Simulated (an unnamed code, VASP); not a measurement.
# Ta2NF2: VASP beside the unnamed code

One calculation is typed for both programs; each brings its own data sets and cutoff. How far apart do they land? The cell is taken from a series of runs on this material, whose earlier steps may have relaxed, scaled, displaced or heated it; both programs get it as it stands.

Main program and level: unnamed code; plane waves, with VASP 6.6.1 beside it; single point at PBEsol.

## (1) Starting point

The cell holds 15 atoms: 3 N, 6 Ta and 6 F. Cell: a = 5.638 Å, b = 5.638 Å, c = 33.200 Å, α = 90.0°, β = 90.0°, γ = 60.0°. It derives from Ta2NF2. Vacuum lies along c.

As a file:

```cif
data_structure
_symmetry_space_group_name_H-M 'P 1'
_symmetry_Int_Tables_number 1
_cell_length_a 5.6378
_cell_length_b 5.6378
_cell_length_c 33.2000
_cell_angle_alpha 90.000
_cell_angle_beta 90.000
_cell_angle_gamma 60.000
_cell_volume 913.89
loop_
_atom_site_label
_atom_site_type_symbol
_atom_site_fract_x
_atom_site_fract_y
_atom_site_fract_z
_atom_site_occupancy
N1 N 0.00000 0.00000 0.29458 1
N2 N 0.33333 0.33333 0.30120 1
N3 N 0.66667 0.66667 0.30783 1
Ta4 Ta 0.00579 0.32175 0.33108 1
Ta5 Ta 0.32175 0.67246 0.33108 1
Ta6 Ta 0.67246 0.00579 0.33108 1
Ta7 Ta 0.34491 0.99421 0.27133 1
Ta8 Ta 0.66088 0.34491 0.27133 1
Ta9 Ta 0.99421 0.66088 0.27133 1
F10 F 0.34718 0.99308 0.37073 1
F11 F 0.65974 0.34718 0.37073 1
F12 F 0.99308 0.65974 0.37073 1
F13 F 0.00692 0.31948 0.23168 1
F14 F 0.31948 0.67359 0.23168 1
F15 F 0.67359 0.00692 0.23168 1
```

## (2) VASP: single point, PBEsol

A single point gives forces, pressure and levels at one fixed geometry, so differences don't come from the geometry; what else differs is listed under the comparison.

Lines of VASP's logs that name or quote its potential files are left out.

Contents of INCAR:

```
SYSTEM = Ta2NF2
PREC = Accurate
ENCUT = 520
EDIFF = 1E-06
NELM = 120
ISMEAR = 1
SIGMA = 0.15
LREAL = .FALSE.
ALGO = Normal
GGA = PS
NBANDS = 76
LASPH = .TRUE.
LORBIT = 11
LWAVE = .FALSE.
LCHARG = .FALSE.
ISIF = 2
LDIPOL = .TRUE.
IDIPOL = 3
DIPOL = 0.5 0.5 0.301
LVHAR = .TRUE.
GGA_COMPAT = .FALSE.
NELMDL = -8
KPAR = 4
```

Contents of POSCAR:

```
Ta2NF2
1.0
    4.8825111320      2.8189191165      0.0000000000
    0.0000000000      5.6378382328      0.0000000000
    0.0000000000      0.0000000000     33.2000000000
N Ta F
3 6 6
Direct
    0.9999996355      0.9999996355      0.2945784174
    0.3333329688      0.3333329688      0.3012048713
    0.6666663021      0.6666663021      0.3078313253
    0.0057896049      0.3217530299      0.3310790625
    0.3217530299      0.6724562716      0.3310790625
    0.6724562716      0.0057896049      0.3310790625
    0.3449129077      0.9942096660      0.2713306801
    0.6608763327      0.3449129077      0.2713306801
    0.9942096660      0.6608763327      0.2713306801
    0.3471812639      0.9930754879      0.3707336220
    0.6597421546      0.3471812639      0.3707336220
    0.9930754879      0.6597421546      0.3707336220
    0.0069237830      0.3194846737      0.2316761207
    0.3194846737      0.6735904497      0.2316761207
    0.6735904497      0.0069237830      0.2316761207
```

Contents of KPOINTS:

```
Automatic mesh
0
Gamma
9 9 1
0 0 0
```

The projector-augmented-wave data sets are N, Ta_pv and F (PBE family, release 64).

Run with:

```console
$ mpirun -np 4 vasp_std
```

Numbers of over 12 decimals in the logs are rounded to 6 here.

The log of the run:

```text
[banner, memory and clock lines left out]
running    4 mpi-ranks, on    1 nodes
 distrk:  each k-point on    1 cores,    4 groups
 distr:  one band on    1 cores,    1 groups

 POSCAR found type information on POSCAR N TaF
 POSCAR found :  3 types and      15 ions
|                                                                             |
|               ----> ADVICE to this user running VASP <----                  |
|                                                                             |
|     You enforced a specific xc type in the INCAR file but a different       |
|     [... a line on the potential file left out ...]
|     I HOPE YOU KNOW WHAT YOU ARE DOING!                                     |
|                                                                             |

 LDA part: xc-table for (Slater+PW92), standard interpolation
 POSCAR, INCAR and KPOINTS ok, starting setup
 FFT: planning ... GRIDC
 FFT: planning ... GRID_SOFT
 FFT: planning ... GRID
 WAVECAR not read
 entering main loop
       N       E                     dE             d eps       ncg     rms          rms(c)
DAV:   1     0.119131672153E+04    0.11913E+04   -0.60332E+04  2864   0.129E+03
DAV:   2     0.332517288148E+01   -0.11880E+04   -0.11588E+04  3148   0.331E+02
DAV:   3    -0.146540736636E+03   -0.14987E+03   -0.14810E+03  2700   0.118E+02
DAV:   4    -0.151621649219E+03   -0.50809E+01   -0.50148E+01  2792   0.230E+01
DAV:   5    -0.151792315152E+03   -0.17067E+00   -0.16945E+00  2848   0.374E+00
DAV:   6    -0.151798737232E+03   -0.64221E-02   -0.64072E-02  2864   0.724E-01
DAV:   7    -0.151799006628E+03   -0.26940E-03   -0.26913E-03  2848   0.137E-01
DAV:   8    -0.151799021229E+03   -0.14601E-04   -0.14589E-04  2712   0.303E-02    0.550E+01
DAV:   9    -0.137416297859E+03    0.14383E+02   -0.79164E+01  2776   0.324E+01    0.252E+01
DAV:  10    -0.136928165602E+03    0.48813E+00   -0.65263E+00  2736   0.101E+01    0.992E+00
DAV:  11    -0.136808110756E+03    0.12005E+00   -0.67337E-01  2832   0.366E+00    0.114E+00
DAV:  12    -0.136788487334E+03    0.19623E-01   -0.79027E-02  3088   0.132E+00    0.538E-01
DAV:  13    -0.136785576117E+03    0.29112E-02   -0.34506E-02  2840   0.737E-01    0.255E-01
DAV:  14    -0.136784265017E+03    0.13111E-02   -0.12557E-02  3000   0.436E-01    0.138E-01
[...]
DAV:  20    -0.136786278661E+03   -0.39982E-03   -0.60666E-05  2680   0.293E-02    0.540E-03
DAV:  21    -0.136786512662E+03   -0.23400E-03   -0.92735E-06  2424   0.104E-02    0.250E-03
DAV:  22    -0.136786620639E+03   -0.10798E-03   -0.59854E-06  2008   0.471E-03    0.145E-03
DAV:  23    -0.136786688195E+03   -0.67556E-04   -0.26344E-06  1880   0.256E-03    0.112E-03
DAV:  24    -0.136786708676E+03   -0.20481E-04   -0.10897E-06  1808   0.217E-03    0.489E-04
DAV:  25    -0.136786717275E+03   -0.85985E-05   -0.35797E-07  1852   0.118E-03    0.580E-04
DAV:  26    -0.136786720540E+03   -0.32646E-05   -0.16874E-07  1808   0.819E-04    0.232E-04
DAV:  27    -0.136786721174E+03   -0.63446E-06   -0.44556E-08  1704   0.736E-04
   1 F= -.13678672E+03 E0= -.13678596E+03  d E =-.227594E-02
```

Parts of OUTCAR (step 2):

```text
ion  position               nearest neighbor table
   1  1.000  1.000  0.295-   7 2.08   8 2.08   9 2.08   4 2.20   5 2.20   6 2.20
   2  0.333  0.333  0.301-   6 2.13   9 2.13   7 2.13   5 2.13   8 2.13   4 2.13
   3  0.667  0.667  0.308-   5 2.08   4 2.08   6 2.08   8 2.20   7 2.20   9 2.20
   4  0.006  0.322  0.331-   3 2.08   2 2.13   1 2.20  12 2.29  11 2.30  10 2.30   7 2.73   9 2.73
                             8 2.73   5 3.17   6 3.17   6 3.26   5 3.26   6 3.34   5 3.34
   5  0.322  0.672  0.331-   3 2.08   2 2.13   1 2.20  11 2.29  10 2.30  12 2.30   8 2.73   9 2.73
                             7 2.73   4 3.17   6 3.17   6 3.26   4 3.26   4 3.34   6 3.34
   6  0.672  0.006  0.331-   3 2.08   2 2.13   1 2.20  10 2.29  12 2.30  11 2.30   8 2.73   7 2.73
                             9 2.73   5 3.17   4 3.17   5 3.26   4 3.26   4 3.34   5 3.34
   7  0.345  0.994  0.271-   1 2.08   2 2.13   3 2.20  13 2.29  14 2.30  15 2.30   4 2.73   6 2.73
                             5 2.73   8 3.17   9 3.17   9 3.26   8 3.26   8 3.34   9 3.34
   8  0.661  0.345  0.271-   1 2.08   2 2.13   3 2.20  15 2.29  13 2.30  14 2.30   5 2.73   6 2.73
                             4 2.73   7 3.17   9 3.17   9 3.26   7 3.26   9 3.34   7 3.34
   9  0.994  0.661  0.271-   1 2.08   2 2.13   3 2.20  14 2.29  15 2.30  13 2.30   4 2.73   5 2.73
                             6 2.73   7 3.17   8 3.17   7 3.26   8 3.26   8 3.34   7 3.34
  10  0.347  0.993  0.371-   6 2.29   5 2.30   4 2.30
  11  0.660  0.347  0.371-   5 2.29   4 2.30   6 2.30
  12  0.993  0.660  0.371-   4 2.29   6 2.30   5 2.30
  13  0.007  0.319  0.232-   7 2.29   8 2.30   9 2.30
  14  0.319  0.674  0.232-   9 2.29   7 2.30   8 2.30
  15  0.674  0.007  0.232-   8 2.29   9 2.30   7 2.30

  LATTYP: Found a hexagonal cell.
 ALAT       =     5.6378382328
 C/A-ratio  =     5.8887819460

 Subroutine GETGRP returns: Found  6 space group operations
 (whereof  3 operations were pure point group operations)

The static configuration has the point symmetry C_3 .
 The point group associated with its full space group is S_6 .

 Found     15 irreducible k-points:

   k-points           NKPTS =     15   k-points in BZ     NKDIM =     15   number of bands    NBANDS=     76

   dimension x,y,z NGX =    42 NGY =   42 NGZ =  250
   dimension x,y,z NGXF=    84 NGYF=   84 NGZF=  500

   ENCUT  =  520.0 eV  38.22 Ry    6.18 a.u.  10.48 10.48 61.73*2*pi/ulx,y,z

   NELECT =     123.0000    total number of electrons

 k-points in reciprocal lattice and weights: Automatic mesh
   0.00000000  0.00000000  0.00000000       0.012
   0.11111111  0.00000000  0.00000000       0.074
   0.22222222  0.00000000  0.00000000       0.074
   0.33333333  0.00000000  0.00000000       0.074
   0.44444444  0.00000000  0.00000000       0.074
   0.22222222  0.11111111  0.00000000       0.074
   0.33333333  0.11111111  0.00000000       0.074
   0.22222222 -0.11111111  0.00000000       0.074
   0.44444444  0.11111111  0.00000000       0.074
[...]
0.33333333 -0.22222222  0.00000000       0.074
  -0.33333333  0.33333333  0.00000000       0.025

 dipolmoment           0.000000      0.000000      0.000003 electrons x Angstroem

 average (electrostatic) potential at core
       1 -72.8385       2 -73.0172       3 -72.8385       4 -45.3886       5 -45.3886
       6 -45.3886       7 -45.3886       8 -45.3886       9 -45.3886      10 -83.9464
      11 -83.9464      12 -83.9464      13 -83.9465      14 -83.9465      15 -83.9465

 E-fermi :  -1.5956

 k-point     1 :       0.0000    0.0000    0.0000
  band No.  band energies     occupation
    ...
     60      -3.2787      2.00000
     61      -3.2787      2.00000
     62      -3.1597      2.00000
     63      -2.1847      2.00000
     64      -1.7180      1.98818
     65      -0.8449     -0.00000
     66       0.0258     -0.00000
     67       0.0258     -0.00000
     68       0.5410     -0.00000
     69       0.5410     -0.00000
    ...

 k-point     2 :       0.1111    0.0000    0.0000
  band No.  band energies     occupation
    ...
     59      -3.4870      2.00000
     60      -2.8917      2.00000
     61      -2.7402      2.00000
     62      -2.4294      2.00000
     63      -2.0716      2.00007
     64      -1.4953      0.10317
     65      -0.9429     -0.00000
     66      -0.2688     -0.00000
     67       0.0150     -0.00000
     68       0.4293     -0.00000
    ...

 k-point     3 :       0.2222    0.0000    0.0000
  band No.  band energies     occupation
    ...
     59      -3.6275      2.00000
     60      -2.4573      2.00000
     61      -2.1837      2.00000
     62      -1.8878      2.01885
     63      -1.6388      1.46634
     64      -1.0228     -0.00000
     65      -1.0194     -0.00000
     66      -0.5746     -0.00000
     67       0.0127     -0.00000
     68       0.2838     -0.00000
    ...

  Total       -1.3021818     -1.3021818      2.3812931     -0.0000000      0.0000000      0.0000000
  in kB       -2.2829072     -2.2829072      4.1747407     -0.0000001      0.0000000      0.0000000
  external PRESSURE =      -0.1303579 kB  Pullay stress =       0.0000000 kB

  energy-cutoff  :      520.00
  volume of cell :      913.89
      direct lattice vectors                 reciprocal lattice vectors
     4.882511132  2.818919117  0.000000000     0.204812641  0.000000000  0.000000000
     0.000000000  5.637838233  0.000000000    -0.102406321  0.177372950  0.000000000
     0.000000000  0.000000000 33.200000000     0.000000000  0.000000000  0.030120482

 POSITION                                       TOTAL-FORCE (eV/Angst)
 -----------------------------------------------------------------------------------
      4.88251      8.45675      9.78000        -0.000000     -0.000000      0.148976
      1.62750      2.81892     10.00000        -0.000000     -0.000000     -0.000000
      3.25501      5.63784     10.22000        -0.000000     -0.000000     -0.148976
      0.02827      1.83031     10.99182        -0.017609     -0.637048      0.533991
      1.57096      4.69820     10.99182        -0.542896      0.333773      0.533991
      3.28328      1.92824     10.99182         0.560504      0.303275      0.533991
      1.68404      6.57747      9.00818         0.542896     -0.333773     -0.533991
      3.22674      3.80752      9.00818         0.017609      0.637048     -0.533991
      4.85424      6.52851      9.00818        -0.560504     -0.303275     -0.533991
      1.69512      6.57747     12.30836         0.020022      0.112193     -0.025647
      3.22120      3.81711     12.30836        -0.107173     -0.038756     -0.025647
      4.84870      6.51892     12.30836         0.087150     -0.073436     -0.025647
      0.03381      1.82072      7.69165         0.107173      0.038756      0.025647
      1.55989      4.69820      7.69165        -0.020022     -0.112193      0.025647
      3.28881      1.93783      7.69165        -0.087150      0.073436      0.025647
 -----------------------------------------------------------------------------------
    total drift:                                0.023761      0.041155     -0.016621

  FREE ENERGIE OF THE ION-ELECTRON SYSTEM (eV)
  ---------------------------------------------------
  free  energy   TOTEN  =      -136.7867211740 eV

  energy  without entropy=     -136.7844452382  energy(sigma->0) =     -136.78596253

 vacuum level on the upper side and lower side of the slab         2.029         2.029

 total charge
# of ion       s       p       d       tot
------------------------------------------
    1        1.231   2.545   0.000   3.776
    2        1.229   2.554   0.000   3.782
    3        1.231   2.545   0.000   3.776
    4        0.269   6.172   2.577   9.018
    5        0.269   6.172   2.577   9.018
    6        0.269   6.172   2.577   9.018
    7        0.269   6.172   2.577   9.018
    8        0.269   6.172   2.577   9.018
    9        0.269   6.172   2.577   9.018
   10        1.736   4.324   0.000   6.060
   11        1.736   4.324   0.000   6.060
   12        1.736   4.324   0.000   6.060
   13        1.736   4.324   0.000   6.060
   14        1.736   4.324   0.000   6.060
   15        1.736   4.324   0.000   6.060
--------------------------------------------------
tot         15.720  70.620  15.465 101.805

[... 3 further parts left out ...]
```

This run has no spin polarisation. Its electron count is odd, so without a moment it is a metal by construction.

(Continued in part 2 of 2.)

[Lines on the potential files, build, host, timing and source positions are cut from VASP's logs without a mark.]

[Logs are printed without paths, hosts, clocks, repeated set-up lines and the standing remarks that a program may print on its own settings, such as how far it seeks lower states.]

[Hosts, paths, dates, database ids (printed as entryN), source tags and the programs' standing remarks are cut or masked in the printed files.]
